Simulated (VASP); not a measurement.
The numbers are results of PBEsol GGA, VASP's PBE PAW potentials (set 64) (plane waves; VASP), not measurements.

Gaps are without spin-orbit coupling.

Problem. Order these relaxed crystals by band gap, smallest first: CsPbCl3, R32 (155); SnS2, P6_3mc (186); ZrSe2, P-3m1 (164); CdSe, F-43m (216).

Solution. ZrSe2, P-3m1 (164) (0.12 eV), CdSe, F-43m (216) (0.48 eV), SnS2, P6_3mc (186) (1.25 eV), CsPbCl3, R32 (155) (1.89 eV)
